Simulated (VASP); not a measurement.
A convergence study with VASP on CsI (CsCl type): a few settings are varied, all else stays as given below, so the limit is that of these other settings. The cell's lengths are 1 % over those of the tabulated start and one atom is moved, so it is off equilibrium.

```
CELL_PARAMETERS angstrom
      4.61570     0.00000     0.00000
      0.00000     4.61570     0.00000
      0.00000     0.00000     4.61570
ATOMIC_POSITIONS crystal
  Cs 0.00000 0.00000 0.00000
  I  0.51313 0.50000 0.50000
```

Level of theory: PBE GGA, VASP's PBE PAW potentials (set 64) (plane waves; VASP 6.6.1). The last row used: 900 eV cut-off, 5×5×5 Γ-centred mesh, Gaussian smearing of 0.050 eV, potentials Cs_sv I.

Energies of different potentials or hybrids have different zeros.

```csv
setting,E (eV/atom),pressure (GPa),plane waves
ENCUT = 300,-2.7189,0.37,1189
ENCUT = 400,-2.7185,0.39,1795
ENCUT = 520,-2.7186,0.39,2664
ENCUT = 700,-2.7186,0.40,4154
ENCUT = 900,-2.7185,0.40,6059
```

Left out are rungs that failed or repeat a setting and relaxations that didn't move; long series are thinned to 24 rows.

The compound is CsI in the CsCl type structure. The cell was not relaxed at this level, it is distorted from the ideal structure.
